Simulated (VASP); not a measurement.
# MoO₂F₂: convergence, ionisation energy of a molecule

MoO₂F₂, molecule in box, 5 atoms in the cell. PBE; PAW potentials O, Mo_sv, F (PBE set). VASP 6.6.1.

Wanted: vertical ionisation energy within 0.03 eV.

Starting geometry: molecule relaxed first with the same functional.

POSCAR of the starting run:
```
MoO2F2
1.0
   12.5500000000      0.0000000000      0.0000000000
    0.0000000000     12.5500000000      0.0000000000
    0.0000000000      0.0000000000     12.5500000000
O Mo F
2 1 2
Direct
    0.5444206830      0.4134188766      0.6016578949
    0.3985095562      0.5686885366      0.5687359536
    0.4943606848      0.4962235385      0.5080801817
    0.4342542350      0.4164736208      0.3983421051
    0.6014904438      0.5865811234      0.4593677871
```

The series start from vacuum between images (Å): 10; correction: IDIPOL 4 with LDIPOL; Cutoff ENCUT (eV): 525; SCF threshold EDIFF (eV): 1e-6; PREC: Accurate; LREAL: .FALSE.; ALGO: Normal; program: vasp_gam; NCORE: 1. Each series keeps the choices made before it, and each single choice may use up half of a tolerance.

## Vacuum between images (Å)

| Vacuum between images (Å) | Vertical ionisation energy (eV) | Time (s) |
|---|---|---|
| 4 | 12.062 | 11 |
| 6 | 12.077 | 23 |
| 8 | 12.078 | 53 |
| 10 | 12.078 | 112 |
| 13 | 12.078 | 231 |
| 16 (reference) | 12.078 | 367 |

## Correction

| Correction | Vertical ionisation energy (eV) | Time (s) |
|---|---|---|
| IDIPOL 4 with LDIPOL | 12.077 | 23 |
| IDIPOL 4 alone | 12.080 | 24 |
| LMONO | 11.351 | 23 |
| kernel truncation, coarsened | 12.077 | 42 |
| kernel truncation, full padding | 12.077 | 171 |

## Cutoff ENCUT (eV)

| Cutoff ENCUT (eV) | Vertical ionisation energy (eV) | Time (s) |
|---|---|---|
| 320 | 12.165 | 12 |
| 400 | 12.100 | 16 |
| 460 | 12.082 | 20 |
| 525 | 12.077 | 23 |
| 600 | 12.078 | 31 |
| 725 (reference) | 12.081 | 46 |

## SCF threshold EDIFF (eV)

| SCF threshold EDIFF (eV) | Vertical ionisation energy (eV) | Time (s) |
|---|---|---|
| 0.001 | 12.080 | 12 |
| 0.0001 | 12.082 | 17 |
| 1e-5 | 12.082 | 20 |
| 1e-6 | 12.082 | 20 |
| 1e-7 (reference) | 12.082 | 23 |

## PREC

| PREC | Vertical ionisation energy (eV) | Time (s) |
|---|---|---|
| Accurate | 12.080 | 12 |
| Normal | 12.081 | 7.1 |

## LREAL

| LREAL | Vertical ionisation energy (eV) | Time (s) |
|---|---|---|
| .FALSE. | 12.081 | 7.1 |
| Auto | 12.081 | 7.2 |

## ALGO

| ALGO | Vertical ionisation energy (eV) | Time (s) |
|---|---|---|
| Normal | 12.081 | 7.1 |
| Fast | 12.081 | 7.5 |
| All | 12.082 | 13 |

## Program

| Program | Vertical ionisation energy (eV) | Time (s) |
|---|---|---|
| vasp_gam | 12.081 | 7.1 |
| vasp_std | 12.082 | 8.4 |

## NCORE

| NCORE | Vertical ionisation energy (eV) | Time (s) |
|---|---|---|
| 1 | 12.081 | 7.1 |
| 2 | 12.080 | 6.4 |
| 4 | 12.080 | 6.6 |

## Question

The rows run from the loosest to the tightest. For each series: choose the loosest value from which every tighter one stays within half of the tolerance; for a choice without an order, such as the algorithm, keep the first row unless others stay within half of the tolerance and are at least 30 % faster, and then take the fastest.

## Answer

- vacuum between images (Å): 6
- correction: IDIPOL 4 with LDIPOL
- Cutoff ENCUT (eV): 460
- SCF threshold EDIFF (eV): 0.001
- PREC: Normal
- LREAL: .FALSE.
- ALGO: Normal
- program: vasp_gam
- NCORE: 1

## All choices together

| Input | Vertical ionisation energy (eV) | Time (s) |
|---|---|---|
| no correction for the charge (naive) | 10.221 | 105 |
| chosen settings | 12.081 | 7.1 |
| reference settings throughout | 12.082 | 785 |

The tolerance is met.

## The input

INCAR.step1:
```
PREC = Normal
ENCUT = 460
EDIFF = 0.001
ISMEAR = 0
SIGMA = 0.01
LREAL = False
LASPH = True
ALGO = Normal
NELM = 120
LWAVE = False
LCHARG = False
GGA = PE
ISYM = 0
IDIPOL = 4
DIPOL = 0.5 0.5 0.5
LDIPOL = True
```

INCAR.step2, as INCAR.step1 but for:
```
- NELM = 120
+ NELM = 200
+ ISPIN = 2
+ MAGMOM = 0.20 0.20 0.20 0.20 0.20
+ NUPDOWN = 1
+ NELECT = 39.0
```

KPOINTS:
```
Automatic mesh
0
Gamma
  1 1 1
  0 0 0
```

POSCAR:
```
MoO2F2
1.0
    8.5500000000      0.0000000000      0.0000000000
    0.0000000000      8.5500000000      0.0000000000
    0.0000000000      0.0000000000      8.5500000000
O Mo F
2 1 2
Direct
    0.5652022891      0.3729130879      0.6492171439
    0.3510286469      0.6008235245      0.6008931249
    0.4917224087      0.4944567729      0.5118603837
    0.4034959824      0.3773969521      0.3507828561
    0.6489713531      0.6270869121      0.4403585647
```

Commands (each step's output is kept before the next begins):
```
cat potpaw_PBE.64/O/POTCAR potpaw_PBE.64/Mo_sv/POTCAR potpaw_PBE.64/F/POTCAR > POTCAR
cp INCAR.step1 INCAR
mpirun -np 4 vasp_gam > vasp.out
rm WAVECAR CHG
cp INCAR.step2 INCAR
mpirun -np 4 vasp_gam > vasp.out
```

The chosen input took VASP 6.6.1 7.1 s on 4 cores (AMD EPYC 9R45 (Zen 5)), a shared host.

## An input that fails: cation without spin

It runs to its end, but against the starting run it is off by 0.471 eV in the vertical ionisation energy.

Changed tags against the starting input:
```
(step 2)
- ISPIN = 2
- MAGMOM = 0.20 0.20 0.20 0.20 0.20
- NUPDOWN = 1
```
